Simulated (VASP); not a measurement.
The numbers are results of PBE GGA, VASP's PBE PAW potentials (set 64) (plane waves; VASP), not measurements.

A VASP calculation is set up with these files.

**KPOINTS**
```
Regular mesh
0
gamma
14 14 2
```

### POSCAR
```
Al, (111) planes slid
1
    2.8637820000     0.0000000000     0.0000000000
   -1.4318910000     2.4801080000     0.0000000000
    1.2529050000     0.7233650000    21.0444170000
Al
9
Direct
 -0.0000580000  -0.0000290000   0.0001000000
  0.6017940000   0.3008970000   0.1112110000
  0.2036450000   0.6018230000   0.2223220000
  0.8054970000   0.9027490000   0.3334330000
  0.4073490000   0.2036750000   0.4445440000
  0.0092010000   0.5046000000   0.5556560000
  0.6110530000   0.8055260000   0.6667670000
  0.2129050000   0.1064520000   0.7778780000
 -0.1852440000   0.4073780000   0.8889890000
```

INCAR:
```
SYSTEM = Al, (111) planes slid
PREC = Normal; ENCUT = 400; LREAL = Auto
LASPH = .TRUE.; SYMPREC = 1E-4
EDIFF = 1E-5; NELM = 100; NELMIN = 4
ALGO = Normal
ISMEAR = 1; SIGMA = 0.1
GGA = PE
IBRION = 2; NSW = 0; ISIF = 2
EDIFFG = -0.03
LWAVE = .TRUE.; LCHARG = .FALSE.
```

POTCAR, in this order: Al (PBE.64 set). Program: vasp_std.

Output

File OUTCAR:
```
 ion  position               nearest neighbor table
   1  1.000  1.000  0.000-   9 2.81   9 2.81   2 2.86   2 2.86   2 2.86   9 2.99
   2  0.602  0.301  0.111-   3 2.86   1 2.86   1 2.86   3 2.86   1 2.86   3 2.86
   3  0.204  0.602  0.222-   2 2.86   4 2.86   4 2.86   2 2.86   4 2.86   2 2.86
   4  0.805  0.903  0.333-   3 2.86   5 2.86   3 2.86   5 2.86   5 2.86   3 2.86
   5  0.407  0.204  0.445-   4 2.86   4 2.86   4 2.86   6 2.86   6 2.86   6 2.86
   6  0.009  0.505  0.556-   7 2.86   7 2.86   7 2.86   5 2.86   5 2.86   5 2.86
   7  0.611  0.806  0.667-   6 2.86   8 2.86   6 2.86   8 2.86   8 2.86   6 2.86
   8  0.213  0.106  0.778-   9 2.86   7 2.86   7 2.86   9 2.86   7 2.86   9 2.86
   9  0.815  0.407  0.889-   1 2.81   1 2.81   8 2.86   8 2.86   8 2.86   1 2.99
  LATTYP: Found a base centered monoclinic cell.
 ALAT       =     4.9602159444
 B/A-ratio  =     0.5773502735
 C/A-ratio  =     4.2526550124
 COS(beta)  =    -0.0685846249
 Subroutine PRICEL returns:
 Original cell was already a primitive cell.
 Subroutine GETGRP returns: Found  4 space group operations
The static configuration has the point symmetry C_1h.
 The point group associated with its full space group is C_2h.
The dynamic configuration has the point symmetry C_1h.
 Subroutine INISYM returns: Found  4 space group operations
 Subroutine IBZKPT returns following result:
 Found    114 irreducible k-points:

 Following reciprocal coordinates:
            Coordinates               Weight
  0.000000  0.000000  0.000000      1.000000
  0.071429 -0.000000  0.000000      2.000000
  0.142857  0.000000  0.000000      2.000000
  0.214286 -0.000000 -0.000000      2.000000
  0.285714 -0.000000 -0.000000      2.000000
  0.357143 -0.000000  0.000000      2.000000
  0.428571 -0.000000 -0.000000      2.000000
  0.500000 -0.000000  0.000000      1.000000
  0.000000  0.071429 -0.000000      4.000000
  0.071429  0.071429 -0.000000      4.000000
  0.142857  0.071429  0.000000      4.000000
  0.214286  0.071429  0.000000      4.000000
  0.285714  0.071429 -0.000000      4.000000
  0.357143  0.071429  0.000000      4.000000
  0.428571  0.071429  0.000000      4.000000
  0.000000  0.142857  0.000000      4.000000
  0.071429  0.142857 -0.000000      4.000000
  0.142857  0.142857  0.000000      4.000000
  0.214286  0.142857  0.000000      4.000000
  0.285714  0.142857  0.000000      4.000000
  0.357143  0.142857  0.000000      4.000000
  0.428571  0.142857  0.000000      2.000000
 -0.071429  0.142857 -0.000000      2.000000
  0.000000  0.214286  0.000000      4.000000
  0.071429  0.214286  0.000000      4.000000
  0.142857  0.214286  0.000000      4.000000
  0.214286  0.214286  0.000000      4.000000
  0.285714  0.214286 -0.000000      4.000000
  0.357143  0.214286  0.000000      4.000000
 -0.142857  0.214286 -0.000000      4.000000
  0.000000  0.285714  0.000000      4.000000
  0.071429  0.285714 -0.000000      4.000000
  0.142857  0.285714  0.000000      4.000000
  0.214286  0.285714  0.000000      4.000000
  0.285714  0.285714 -0.000000      4.000000
  0.357143  0.285714  0.000000      2.000000
 -0.214286  0.285714 -0.000000      4.000000
 -0.142857  0.285714 -0.000000      2.000000
  0.000000  0.357143  0.000000      4.000000
  0.071429  0.357143  0.000000      4.000000
   k-points           NKPTS =    114   k-points in BZ     NKDIM =    114   number of bands    NBANDS=     18
   number of dos      NEDOS =    301   number of ions     NIONS =      9
   total plane-waves  NPLWV =  21168
   dimension x,y,z NGX =    14 NGY =   14 NGZ =  108
   dimension x,y,z NGXF=    28 NGYF=   28 NGZF=  216
   ions per type =               9
   PREC   = normal    normal or accurate (medium, high low for compatibility)
   ISTART =      0    job   : 0-new  1-cont  2-samecut
...
```

**OSZICAR**
```
       N       E                     dE             d eps       ncg     rms          rms(c)
DAV:   1     0.271413135881E+02    0.27141E+02   -0.78519E+03  4112   0.923E+02
DAV:   2    -0.310970949504E+02   -0.58238E+02   -0.56355E+02  5402   0.125E+02
DAV:   3    -0.337348722134E+02   -0.26378E+01   -0.24468E+01  5420   0.226E+01
DAV:   4    -0.338257779687E+02   -0.90906E-01   -0.83476E-01  5360   0.324E+00
DAV:   5    -0.338327015691E+02   -0.69236E-02   -0.66309E-02  5290   0.462E-01    0.387E+00
DAV:   6    -0.337159629967E+02    0.11674E+00   -0.36262E-02  5700   0.915E-01    0.228E+00
DAV:   7    -0.337504095970E+02   -0.34447E-01   -0.10158E+00  5500   0.415E+00    0.849E-01
DAV:   8    -0.336280280082E+02    0.12238E+00   -0.81046E-01  5100   0.369E+00    0.226E-01
DAV:   9    -0.336299628807E+02   -0.19349E-02   -0.31688E-02  5208   0.916E-01    0.255E-01
DAV:  10    -0.336297352732E+02    0.22761E-03   -0.26448E-03  5084   0.242E-01    0.913E-02
DAV:  11    -0.336296632539E+02    0.72019E-04   -0.79398E-04  4922   0.111E-01    0.426E-02
DAV:  12    -0.336296735665E+02   -0.10313E-04   -0.19722E-04  5580   0.539E-02    0.199E-02
DAV:  13    -0.336296783574E+02   -0.47909E-05   -0.58813E-05  2544   0.186E-02
   1 F= -.33629678E+02 E0= -.33630020E+02  d E =0.102400E-02
```

OUTCAR:
```
------------------------ aborting loop because EDIFF is reached ----------------------------------------
  FORCE on cell =-STRESS in cart. coord.  units (eV):
  Direction    XX          YY          ZZ          XY          YZ          ZX
  --------------------------------------------------------------------------------------
  Total       -0.7090976     -0.2967993     -0.4455962     -0.3570608      0.1262859      0.2187336
  in kB       -7.6009721     -3.1814563     -4.7764433     -3.8274131      1.3536864      2.3446534
  external PRESSURE =      -5.1862906 kB  Pullay stress =       0.0000000 kB
  volume of cell :      149.47
      direct lattice vectors                 reciprocal lattice vectors
     2.863782000  0.000000000  0.000000000     0.349188590  0.201604124 -0.027719157
    -1.431891000  2.480108000  0.000000000     0.000000000  0.403208247 -0.013859578
     1.252905000  0.723365000 21.044417000     0.000000000  0.000000000  0.047518541
 POSITION                                       TOTAL-FORCE (eV/Angst)
 -----------------------------------------------------------------------------------
      1.43189      2.48011      0.00210         0.060351      0.034843      0.055569
      1.43189      0.82670      2.34037        -0.008384     -0.004840      0.048526
     -0.00000      1.65341      4.67864         0.001597      0.000922     -0.017787
      1.43189      2.48011      7.01690         0.003927      0.002267      0.009754
      1.43189      0.82670      9.35517        -0.000000     -0.000000      0.000000
      0.00000      1.65340     11.69346        -0.003927     -0.002267     -0.009754
      1.43189      2.48011     14.03172        -0.001597     -0.000922      0.017787
      1.43189      0.82670     16.36999         0.008384      0.004840     -0.048526
      2.86378      1.65340     18.70826        -0.060351     -0.034843     -0.055569
 -----------------------------------------------------------------------------------
    total drift:                                0.000047      0.000023     -0.000100
  FREE ENERGIE OF THE ION-ELECTRON SYSTEM (eV)
  ---------------------------------------------------
  free  energy   TOTEN  =       -33.6296783574 eV

  energy  without entropy=      -33.6307023556  energy(sigma->0) =      -33.63001969
```
(Selected blocks of OUTCAR.)

The cell is a supercell, built from Al (fcc). VASP warned that the highest band is occupied, so more bands are needed.
